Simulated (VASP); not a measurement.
# MnCoO2 (R-3m) in VASP: single point with r2SCAN

Aim: the single point of MnCoO2 with r2SCAN.

Everything below comes from runs of VASP 6.6.1. Logs are shortened: lines on timing, memory, paths and dates and some standing lists are left out, and cuts for length are marked.

## (1) Starting point

The structure is trigonal, space group R-3m (No. 166). Conventional cell: a = 2.837 Å, b = 2.837 Å, c = 17.087 Å, α = 90.00°, β = 90.00°, γ = 120.00°. Mn (site symmetry -3m) has 2 O at 1.90 Å as nearest neighbours. Around Co (site symmetry -3m) lie 6 O at 1.89 Å. Around O (site symmetry 3m) lie 3 Co at 1.89 Å and 1 Mn at 1.90 Å.

The cell was built by a generator and needn't be a form met in nature.

## (2) Single point, r2SCAN

The input, POSCAR:

```
MnCoO2
1.0
    0.6792427300     -2.7549929600      0.0000000000
    0.6792427300     -1.2937601500     -2.4323200100
    5.2474869200      2.7549929600      0.0000000000
Mn Co O
1 1 2
Direct
    0.0000000000      0.0000000000      0.0000000000
    0.0000000000      0.5000000000      0.5000000000
    0.2220000000      0.8890000000      0.3330000000
    0.7780000000      0.1110000000      0.6670000000
```

The input, INCAR.step1:

```
PREC = Accurate
ENCUT = 520
ISMEAR = -5
SIGMA = 0.0274
LREAL = False
LASPH = True
NELM = 100
LMAXMIX = 4
NBANDS = 25
GGA = PE
ALGO = Normal
EDIFF = 1E-4
LWAVE = True
LCHARG = False
```

The input, INCAR.step2:

```
PREC = Accurate
ENCUT = 520
EDIFF = 1E-7
ISMEAR = -1
SIGMA = 0.0274
LREAL = False
LASPH = True
NELM = 100
ALGO = Normal
ISIF = 2
LWAVE = False
LCHARG = False
LMAXMIX = 4
METAGGA = R2SCAN
LMIXTAU = True
LORBIT = 11
NBANDS = 25
ISTART = 1
```

The input, KPOINTS:

```
regular mesh
0
Gamma
  10 10 10
```

Potentials or basis: VASP PAW PBE potentials, release 64 (Mn_pv, Co, O).

Started as:

```bash
> cat potpaw_PBE.64/Mn_pv/POTCAR potpaw_PBE.64/Co/POTCAR potpaw_PBE.64/O/POTCAR > POTCAR
> cp INCAR.step1 INCAR
> mpirun -np 1 vasp_std > vasp.out
> cp INCAR.step2 INCAR
> mpirun -np 1 vasp_std > vasp.out
```

OUTCAR:

```text
PREC = Accurate
   ENCUT = 520
   EDIFF = 1E-7
   ISMEAR = -1
   LREAL = False
   LASPH = True
   NELM = 100
   ISIF = 2
   METAGGA = R2SCAN
   LORBIT = 11
   ISTART = 1

 ion  position               nearest neighbor table
   1  0.000  0.000  0.000-   3 1.90   4 1.90
   2  0.000  0.500  0.500-   3 1.89   4 1.89   4 1.89   3 1.89   3 1.89   4 1.89
   3  0.222  0.889  0.333-   2 1.89   2 1.89   2 1.89   1 1.90
   4  0.778  0.111  0.667-   2 1.89   2 1.89   2 1.89   1 1.90

  LATTYP: Found a trigonal (rhomboedric) cell.
 ALAT       =     5.9267280337
 COS(alpha) =     0.8853932026

  Lattice vectors:

 A1 = (   5.2474869200,   2.7549929600,   0.0000000000)
 A2 = (   5.2474869200,   1.2937601500,   2.4323200100)
 A3 = (   5.9267296500,   0.0000000000,   0.0000000000)

Analysis of symmetry for initial positions (statically):
=====================================================================
 Subroutine PRICEL returns:
 Original cell was already a primitive cell.

 Routine SETGRP: Setting up the symmetry group for a
 trigonal (rhombohedral) supercell.

 Subroutine GETGRP returns: Found 12 space group operations
 (whereof 12 operations were pure point group operations)
 out of a pool of 12 trial point group operations.

The static configuration has the point symmetry D_3d.

Analysis of symmetry for dynamics (positions and initial velocities):
=====================================================================
 Subroutine PRICEL returns:
 Original cell was already a primitive cell.

 Routine SETGRP: Setting up the symmetry group for a
 trigonal (rhombohedral) supercell.

 Subroutine GETGRP returns: Found 12 space group operations
 (whereof 12 operations were pure point group operations)
 out of a pool of 12 trial point group operations.

The dynamic configuration has the point symmetry D_3d.

 Subroutine INISYM returns: Found 12 space group operations
 (whereof 12 operations are pure point group operations),
 and found     1 'primitive' translations

----------------------------------------------------------------------------------------

                                     Primitive cell

  volume of cell :      39.7152

  direct lattice vectors                    reciprocal lattice vectors
     0.679242730 -2.754992960  0.000000000     0.168727116 -0.321377712  0.218060264
     0.679242730 -1.293760150 -2.432320010     0.000000000  0.000000000 -0.411130113
     5.247486920  2.754992960  0.000000000     0.168727116  0.041599622  0.024991256

  length of vectors
     2.837491303  2.837493021  5.926728034     0.423441557  0.411130113  0.175567455

  position of ions in fractional coordinates (direct lattice)
     0.000000000  0.000000000  0.000000000
     0.000000000  0.500000000  0.500000000
     0.222000000  0.889000000  0.333000000
     0.778000000  0.111000000  0.667000000

  ion indices of the primitive-cell ions
   primitive index   ion index
                 1           1
                 2           2
                 3           3
                 4           4

----------------------------------------------------------------------------------------

 KPOINTS: regular mesh

Automatic generation of k-mesh.
 Grid dimensions read from file:
 generate k-points for:   10   10   10

 Generating k-lattice:

  Cartesian coordinates                     Fractional coordinates (reciprocal lattice)
     0.016872712 -0.032137771  0.021806026     0.100000000  0.000000000  0.000000000
     0.000000000  0.000000000 -0.041113011     0.000000000  0.100000000  0.000000000
     0.016872712  0.004159962  0.002499126     0.000000000  0.000000000  0.100000000

  Length of vectors
     0.042344156  0.041113011  0.017556745

  Shift w.r.t. Gamma in fractional coordinates (k-lattice)
     0.000000000  0.000000000  0.000000000

 Subroutine IBZKPT returns following result:
 ===========================================

 Found    116 irreducible k-points:

 Following reciprocal coordinates:
            Coordinates               Weight
  0.000000  0.000000  0.000000      1.000000
  0.100000  0.000000  0.000000      6.000000
  0.200000  0.000000  0.000000      6.000000
  0.300000 -0.000000 -0.000000      6.000000
  0.400000  0.000000  0.000000      6.000000
  0.500000  0.000000 -0.000000      3.000000
[... 16 lines left out ...]
  0.000000  0.400000  0.000000      6.000000
  0.100000  0.400000  0.000000     12.000000
 [... further k-points ...]
   k-points           NKPTS =    116   k-points in BZ     NKDIM =    116   number of bands    NBANDS=     25
   number of dos      NEDOS =    301   number of ions     NIONS =      4
   total plane-waves  NPLWV =  27648
   dimension x,y,z NGX =    24 NGY =   24 NGZ =   48
   dimension x,y,z NGXF=    48 NGYF=   48 NGZF=   96
   ions per type =               1   1   2
   NGX,Y,Z   is equivalent  to a cutoff of  14.06, 14.06, 13.46 a.u.
   NGXF,Y,Z  is equivalent  to a cutoff of  28.12, 28.12, 26.93 a.u.
 SYSTEM =  unknown system
   PREC   = accura    normal or accurate (medium, high low for compatibility)
   ISTART =      1    job   : 0-new  1-cont  2-samecut
   ICHARG =      0    charge: 1-file 2-atom 10-const
   ISPIN  =      1    spin polarized calculation?
   LNONCOLLINEAR =      F non collinear calculations
   LSORBIT =      F    spin-orbit coupling
   LASPH  =      T    aspherical Exc in radial PAW
   ENCUT  =  520.0 eV  38.22 Ry    6.18 a.u.   5.28  5.28 11.02*2*pi/ulx,y,z
   NELM   =    100;   NELMIN=  2; NELMDL=  0     # of ELM steps
   EDIFF  = 0.1E-06   stopping-criterion for ELM
   LREAL  =      F    real-space projection
   EDIFFG = 0.1E-05   stopping-criterion for IOM
   NSW    =      0    number of steps for IOM
   IBRION =     -1    ionic relax: 0-MD 1-quasi-New 2-CG
   NFREE  =      0    steps in history (QN), initial steepest desc. (CG)
   ISIF   =      2    stress and relaxation
   ISYM   =      2    0-nonsym 1-usesym 2-fastsym
   POTIM  = 0.5000    time-step for ionic-motion
   TEBEG  =    0.0;   TEEND  =   0.0 temperature during run
   PSTRESS=    0.0 pullay stress
   NELECT =      34.0000    total number of electrons
   NUPDOWN=      -1.0000    fix difference up-down
   EMIN   =  10.00;   EMAX   =-10.00  energy-range for DOS
   EFERMI =   0.00;   METHOD = LEGACY
   ISMEAR =    -1;   SIGMA  =   0.03  broadening in eV -4-tet -1-fermi 0-gaus
   EFERMI_NEDOS =   21; number of points for ismear=-14 and -15
   IALGO  =     38    algorithm
   IMIX   =      4    mixing-type and parameters
     AMIX     =   0.40;   BMIX     =  1.00
     AMIX_MAG =   1.60;   BMIX_MAG =  1.00
  volume/ion in A,a.u.               =       9.93        67.00
  Fermi-wavevector in a.u.,A,eV,Ry     =   1.554470  2.937522 32.876807  2.416377
  Thomas-Fermi vector in A             =   2.658551
   LORBIT       =     11    0 simple, 1 ext, 2 COOP (PROOUT), +10 PAW based schemes
   METAGGA = R2SCAN    functional components
   LHFCALC =     F    Hartree Fock is set to
   AEXX    =    0.0000 exact exchange contribution
   IVDW    =     0    specifies the selected vdW correction
   LEPSILON=     F    determine dielectric tensor
   LRPA    =     F    only Hartree local field effects (RPA)
 non-spin polarized calculation
  energy-cutoff  :      520.00
  volume of cell :       39.72
 maximum number of plane-waves:      1084
 NGX is ok and might be reduce to    24

 number of electron      34.0000002 magnetization

 Free energy of the ion-electron system (eV)
  ---------------------------------------------------
  ext. energy  EPLUGINS =         0.00000000
  ---------------------------------------------------
  free energy    TOTEN  =       -42.85899624 eV

  energy without entropy =      -42.84328076  energy(sigma->0) =      -42.85113850

 E-fermi :   6.9951     XC(G=0): -13.1508

 val. band max:        6.9936686845   @ k =  -0.3000   0.0000   0.1000
 cond. band min:       6.9995806363   @ k =   0.2000   0.1000   0.1000
 fundamental gap:      0.0059119518
 Fermi energy:         6.9951071382

 k-point     1 :       0.0000    0.0000    0.0000
  band No.  band energies     occupation
      1     -42.9939      2.00000
      2     -42.4939      2.00000
      3     -42.4936      2.00000
      4     -15.2780      2.00000
      5     -13.3553      2.00000
      6      -1.7267      2.00000
[... 17 lines left out ...]
     24      17.2344      0.00000
     25      20.5947      0.00000

 k-point     2 :       0.1000    0.0000    0.0000
  band No.  band energies     occupation
      1     -42.9922      2.00000
      2     -42.5083      2.00000
      3     -42.4972      2.00000
      4     -15.1586      2.00000
      5     -13.3576      2.00000
      6      -1.5556      2.00000
[... 17 lines left out ...]
     24      17.5090      0.00000
     25      20.9982      0.00000

 k-point     3 :       0.2000    0.0000    0.0000
  band No.  band energies     occupation
      1     -42.9876      2.00000
      2     -42.5461      2.00000
      3     -42.5064      2.00000
      4     -14.8296      2.00000
      5     -13.3655      2.00000
      6      -1.1307      2.00000
[... 552 lines left out ...]
 k-point    23 :       0.0000    0.4000    0.0000
  band No.  band energies     occupation
      1     -42.9774      2.00000
      2     -42.6297      2.00000
      3     -42.5271      2.00000
      4     -13.9714      2.00000
      5     -13.4162      2.00000
      6      -1.0312      2.00000
[... 17 lines left out ...]
     24      18.1454      0.00000
     25      20.5634      0.00000

 k-point    24 :       0.1000    0.4000    0.0000
  band No.  band energies     occupation
      1     -42.9788      2.00000
      2     -42.6119      2.00000
      3     -42.5306      2.00000
      4     -14.1478      2.00000
      5     -13.3544      2.00000
      6      -0.7489      2.00000
[... 17 lines left out ...]
     24      17.8874      0.00000
     25      20.4227      0.00000

 [... further k-points ...]

------------------------ aborting loop because EDIFF is reached ----------------------------------------

  FORCE on cell =-STRESS in cart. coord.  units (eV):
  Direction    XX          YY          ZZ          XY          YZ          ZX
  --------------------------------------------------------------------------------------
  -------------------------------------------------------------------------------------
  Total       -1.3347392     -2.3740599     -2.4170560      0.2728292      0.0404134      0.1639043
  in kB      -53.8456581    -95.7736279    -97.5081632     11.0063954      1.6303463      6.6121779
  external PRESSURE =     -82.3758164 kB  Pullay stress =       0.0000000 kB

 VOLUME and BASIS-vectors are now :
 -----------------------------------------------------------------------------
  energy-cutoff  :      520.00
  volume of cell :       39.72
      direct lattice vectors                 reciprocal lattice vectors
     0.679242730 -2.754992960  0.000000000     0.168727116 -0.321377712  0.218060264
     0.679242730 -1.293760150 -2.432320010     0.000000000  0.000000000 -0.411130113
     5.247486920  2.754992960  0.000000000     0.168727116  0.041599622  0.024991256

 POSITION                                       TOTAL-FORCE (eV/Angst)
 -----------------------------------------------------------------------------------
      0.00000      0.00000      0.00000         0.000000      0.000000      0.000000
      2.96336      0.73062     -1.21616         0.000000      0.000000      0.000000
      2.50205     -0.84435     -2.16233        -1.351966     -0.333326     -0.200248
      4.10392     -0.44941     -0.26999         1.351966      0.333326      0.200248
 -----------------------------------------------------------------------------------
    total drift:                               -0.000000     -0.000000     -0.000000

  FREE ENERGIE OF THE ION-ELECTRON SYSTEM (eV)
  ---------------------------------------------------
  free  energy   TOTEN  =       -42.8589962415 eV

  energy  without entropy=      -42.8432807577  energy(sigma->0) =      -42.85113850

 total charge

# of ion       s       p       d       tot
------------------------------------------
    1        0.357   6.236   5.011  11.604
    2        0.442   0.684   7.330   8.457
    3        1.568   3.503   0.000   5.071
    4        1.568   3.503   0.000   5.071
--------------------------------------------------
tot          3.935  13.926  12.341  30.202
```

Run time: 6.1 min. Hardware: 1 thread of Intel Xeon Platinum 8488C (Sapphire Rapids), shared host; peak memory 0.26 GiB.

Results:

- Free energy: -42.8590 eV
- Pressure: -8.2 GPa
- Largest force: 1.407 eV/Å
- Band gap on the k mesh: none (metal or under the smearing width)
- Valence electrons inside the program's atomic spheres: Mn 11.60; Co 8.46; O 5.07

Forces in eV/Å, atoms in the order of the input:
```
Mn   0.000  0.000  0.000
Co   0.000  0.000  0.000
O   -1.352 -0.333 -0.200
O    1.352  0.333  0.200
```

Stress tensor (GPa, compression positive):
```
-5.38  1.10  0.66
 1.10 -9.58  0.16
 0.66  0.16 -9.75
```

Caveat: the PAW data sets were made with another functional, which shifts forces and pressure a little; the run has no spin polarisation; semilocal functionals often make such compounds metallic where correlation or magnetic order opens a gap, which also shifts bond lengths.
